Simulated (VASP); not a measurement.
Level of theory: PBE GGA, VASP's PBE PAW potentials (set 64) (plane waves; VASP).

VASP input:

POSCAR:
```
Mg2Ge
1
    0.0000000000     3.2034967181     3.2034967181
    3.2034967181     0.0000000000     3.2034967181
    3.2034967181     3.2034967181    -0.0000000000
Mg Ge
2 1
Direct
  0.2500000000   0.2500000000   0.2500000000
  0.7500000000   0.7500000000   0.7500000000
  1.0000000000   0.0000000000   0.0000000000
```

**INCAR**
```
! general
SYSTEM  = Mg2Ge
PREC    = Accurate
ENCUT   = 480
LREAL   = .FALSE.
LASPH   = .TRUE.   ! aspherical one-centre terms

! electronic loop
EDIFF   = 1E-7
NELM    = 100   ! most electronic steps
ALGO    = Normal   ! blocked Davidson
LMAXMIX = 4

! smearing
ISMEAR  = 0   ! Gaussian
SIGMA   = 0.05   ! width (eV)

! functional
GGA     = PE   ! PBE

! ions
IBRION  = 2   ! conjugate gradients
NSW     = 40
ISIF    = 3   ! ions, shape and volume
EDIFFG  = -0.01   ! ionic stop
PSTRESS = 150   ! kbar

! output
LWAVE   = .FALSE.
LCHARG  = .FALSE.
```

KPOINTS:
```
Automatic mesh
0
Gamma
6 6 6
0 0 0
```

POTCAR, in this order: Mg Ge_d (PBE.64 set). Program: vasp_std.

What VASP printed:

**OSZICAR**
```
       N       E                     dE             d eps       ncg     rms          rms(c)
DAV:   1     0.803302569474E+02    0.80330E+02   -0.88331E+03   451   0.223E+03
DAV:   2     0.152120766608E+01   -0.78809E+02   -0.76117E+02   441   0.456E+02
DAV:   3    -0.853432941933E+01   -0.10056E+02   -0.10000E+02   526   0.100E+02
DAV:   4    -0.881729239359E+01   -0.28296E+00   -0.28291E+00   461   0.177E+01
DAV:   5    -0.882409302316E+01   -0.68006E-02   -0.68001E-02   511   0.304E+00    0.325E+00
DAV:   6    -0.841785308459E+01    0.40624E+00   -0.57891E-01   516   0.432E+00    0.171E+00
DAV:   7    -0.833489118535E+01    0.82962E-01   -0.29292E-01   516   0.378E+00    0.542E-01
DAV:   8    -0.833583371156E+01   -0.94253E-03   -0.18223E-02   501   0.233E+00    0.126E-01
DAV:   9    -0.833575266956E+01    0.81042E-04   -0.13820E-03   516   0.708E-01    0.281E-02
DAV:  10    -0.833577392609E+01   -0.21257E-04   -0.98702E-05   441   0.902E-02    0.117E-02
DAV:  11    -0.833577997273E+01   -0.60466E-05   -0.16758E-05   471   0.508E-02    0.384E-03
DAV:  12    -0.833578009385E+01   -0.12112E-06   -0.25785E-06   511   0.188E-02    0.117E-03
DAV:  13    -0.833577990024E+01    0.19361E-06   -0.18840E-07   450   0.340E-03    0.491E-04
DAV:  14    -0.833577983841E+01    0.61827E-07   -0.13173E-08   263   0.143E-03
   1 F= -.21799937E+01 E0= -.21799505E+01  d E =-.217999E+01
       N       E                     dE             d eps       ncg     rms          rms(c)
DAV:   1    -0.248852392028E+02   -0.16549E+02   -0.16802E+02   511   0.174E+02    0.276E+01
DAV:   2    -0.102263329348E+02    0.14659E+02   -0.48414E+01   481   0.314E+02    0.103E+01
DAV:   3    -0.775229368458E+01    0.24740E+01   -0.18777E+00   421   0.175E+01    0.506E+00
DAV:   4    -0.706530965864E+01    0.68698E+00   -0.21592E-01   476   0.461E+00    0.166E+00
DAV:   5    -0.706097494805E+01    0.43347E-02   -0.10928E-02   486   0.978E-01    0.455E-01
DAV:   6    -0.706061785712E+01    0.35709E-03   -0.84712E-04   441   0.336E-01    0.150E-01
DAV:   7    -0.706059290826E+01    0.24949E-04   -0.30465E-04   486   0.313E-01    0.225E-02
DAV:   8    -0.706058901232E+01    0.38959E-05   -0.13221E-05   506   0.715E-02    0.537E-03
DAV:   9    -0.706058955235E+01   -0.54003E-06   -0.20559E-06   506   0.291E-02    0.154E-03
DAV:  10    -0.706058952109E+01    0.31261E-07   -0.44293E-07   396   0.138E-02
   2 F= -.25498135E+01 E0= -.25498060E+01  d E =-.369820E+00
       N       E                     dE             d eps       ncg     rms          rms(c)
DAV:   1    -0.101166074408E+02   -0.30560E+01   -0.34935E+01   511   0.139E+02    0.816E+00
DAV:   2    -0.839306270570E+01    0.17235E+01   -0.28470E+00   496   0.286E+01    0.425E+00
DAV:   3    -0.792669563367E+01    0.46637E+00   -0.72796E-01   506   0.135E+01    0.114E+00
DAV:   4    -0.787916004177E+01    0.47536E-01   -0.58622E-02   491   0.418E+00    0.425E-01
DAV:   5    -0.787728951495E+01    0.18705E-02   -0.20487E-03   509   0.472E-01    0.194E-01
DAV:   6    -0.787722282814E+01    0.66687E-04   -0.29609E-04   516   0.350E-01    0.407E-02
DAV:   7    -0.787721127263E+01    0.11556E-04   -0.44502E-05   516   0.110E-01    0.114E-02
DAV:   8    -0.787720945595E+01    0.18167E-05   -0.99296E-06   481   0.653E-02    0.349E-03
DAV:   9    -0.787720951427E+01   -0.58314E-07   -0.85982E-08   313   0.414E-03
   3 F= -.28043087E+01 E0= -.28039884E+01  d E =-.624315E+00
       N       E                     dE             d eps       ncg     rms          rms(c)
DAV:   1    -0.785958059501E+01    0.17629E-01   -0.35534E-02   511   0.371E+00    0.293E-01
DAV:   2    -0.785751444096E+01    0.20662E-02   -0.35001E-03   491   0.113E+00    0.145E-01
DAV:   3    -0.785698151699E+01    0.53292E-03   -0.62117E-04   501   0.415E-01    0.464E-02
DAV:   4    -0.785692265745E+01    0.58860E-04   -0.51070E-05   491   0.117E-01    0.164E-02
DAV:   5    -0.785692245019E+01    0.20726E-06   -0.13190E-06   514   0.135E-02    0.533E-03
DAV:   6    -0.785692265070E+01   -0.20051E-06   -0.14368E-07   223   0.746E-03    0.940E-04
DAV:   7    -0.785692269703E+01   -0.46331E-07   -0.95554E-09   208   0.871E-04
   4 F= -.28042718E+01 E0= -.28039654E+01  d E =-.624278E+00
       N       E                     dE             d eps       ncg     rms          rms(c)
DAV:   1    -0.787651832443E+01   -0.19596E-01   -0.26831E-02   511   0.325E+00    0.253E-01
DAV:   2    -0.787497880387E+01    0.15395E-02   -0.26159E-03   491   0.971E-01    0.126E-01
DAV:   3    -0.787457244990E+01    0.40635E-03   -0.46804E-04   501   0.359E-01    0.401E-02
DAV:   4    -0.787452079546E+01    0.51654E-04   -0.37332E-05   496   0.991E-02    0.143E-02
DAV:   5    -0.787451879960E+01    0.19959E-05   -0.10658E-06   481   0.129E-02    0.463E-03
DAV:   6    -0.787451864780E+01    0.15180E-06   -0.99404E-08   216   0.614E-03    0.690E-04
DAV:   7    -0.787451860461E+01    0.43195E-07   -0.69775E-09   208   0.813E-04
   5 F= -.28043372E+01 E0= -.28040188E+01  d E =-.653723E-04
       N       E                     dE             d eps       ncg     rms          rms(c)
DAV:   1    -0.786882959702E+01    0.56891E-02   -0.30619E-03   511   0.109E+00    0.857E-02
DAV:   2    -0.786865119349E+01    0.17840E-03   -0.30037E-04   491   0.331E-01    0.426E-02
DAV:   3    -0.786860636344E+01    0.44830E-04   -0.53418E-05   501   0.121E-01    0.136E-02
DAV:   4    -0.786860225598E+01    0.41075E-05   -0.43373E-06   496   0.339E-02    0.483E-03
DAV:   5    -0.786860245011E+01   -0.19413E-06   -0.11440E-07   335   0.413E-03    0.155E-03
DAV:   6    -0.786860250300E+01   -0.52893E-07   -0.11871E-08   208   0.210E-03
   6 F= -.28043634E+01 E0= -.28040490E+01  d E =-.915896E-04
```

OUTCAR:
```
------------------------ aborting loop because EDIFF is reached ----------------------------------------
  FORCE on cell =-STRESS in cart. coord.  units (eV):
  Direction    XX          YY          ZZ          XY          YZ          ZX
  --------------------------------------------------------------------------------------
  Total        5.0622528      5.0622528      5.0622528     -0.0000000      0.0000000      0.0000000
  in kB      149.9411669    149.9411669    149.9411669     -0.0000000      0.0000000      0.0000000
  external PRESSURE =      -0.0588331 kB  Pullay stress =     150.0000000 kB
  volume of cell :       54.09
      direct lattice vectors                 reciprocal lattice vectors
    -0.000000000  3.001703853  3.001703853    -0.166572062  0.166572062  0.166572062
     3.001703853 -0.000000000  3.001703853     0.166572062 -0.166572062  0.166572062
     3.001703853  3.001703853  0.000000000     0.166572062  0.166572062 -0.166572062
  FREE ENERGIE OF THE ION-ELECTRON SYSTEM (eV)
  ---------------------------------------------------
  free  energy   TOTEN  =        -7.8686025030 eV

  energy  without entropy=       -7.8679735730  energy(sigma->0) =       -7.86828804
  enthalpy is  TOTEN    =        -2.8043634221 eV   P V=        5.0642390809

 reached required accuracy - stopping structural energy minimisation
```
(Selected blocks of OUTCAR.)

### CONTCAR
```
Mg2Ge
   1.00000000000000
    -0.0000000000000000    3.0017038529853792    3.0017038529853792
     3.0017038529853792   -0.0000000000000000    3.0017038529853792
     3.0017038529853792    3.0017038529853792    0.0000000000000000
  Mg              Ge
     2     1
Direct
     0.2500000000000000    0.2500000000000000    0.2500000000000000
     0.7500000000000000    0.7500000000000000    0.7500000000000000
     0.0000000000000000    0.0000000000000000    0.0000000000000000
```

OUTCAR:
```
 val. band max:        4.6813767757   @ k =   0.5000   0.5000   0.0000

 cond. band min:       4.7282620433   @ k =   0.0000   0.0000   0.0000


 Fermi energy:         4.7048221611

 k-point     1 :       0.0000    0.0000    0.0000
  band No.  band energies     occupation
      1     -18.9230      2.00000
      2     -18.9230      2.00000
      3     -18.9230      2.00000
      4     -18.8945      2.00000
      5     -18.8945      2.00000
      6      -5.8745      2.00000
      7       4.7283      0.50734
      8       4.7283      0.50719
      9       4.7283      0.50719
     10       6.8690      0.00000
     11       7.9909      0.00000
     12       7.9909      0.00000
     13       7.9909      0.00000

 k-point     2 :       0.1667    0.0000    0.0000
  band No.  band energies     occupation
      1     -18.9230      2.00000
      2     -18.9225      2.00000
      3     -18.9225      2.00000
      4     -18.8945      2.00000
      5     -18.8945      2.00000
      6      -5.5971      2.00000
      7       2.7342      2.00000
      8       4.4580      2.00000
      9       4.4580      2.00000
     10       7.1800      0.00000
     11       8.4288      0.00000
     12       8.4288      0.00000
     13       9.3773      0.00000

 k-point     3 :       0.3333    0.0000    0.0000
  band No.  band energies     occupation
      1     -18.9228      2.00000
      2     -18.9213      2.00000
      3     -18.9213      2.00000
      4     -18.8942      2.00000
      5     -18.8942      2.00000
      6      -4.8638      2.00000
      7       0.3896      2.00000
      8       4.0807      2.00000
      9       4.0807      2.00000
     10       6.7601      0.00000
     11       8.0518      0.00000
     12       8.0518      0.00000
     13      10.3432      0.00000

 k-point     4 :       0.5000    0.0000    0.0000
  band No.  band energies     occupation
      1     -18.9228      2.00000
      2     -18.9208      2.00000
      3     -18.9208      2.00000
...
```

Energy and stress use the plane-wave basis of the starting cell.

The compound is Mg2Ge in the antifluorite structure. This run relaxes it under an external pressure of 15 GPa. Symmetry was kept, so distortions that lower it aren't found. The k-mesh is coarse (spacing up to 0.30 per Å, 2π included), so the numbers may not be converged in it.
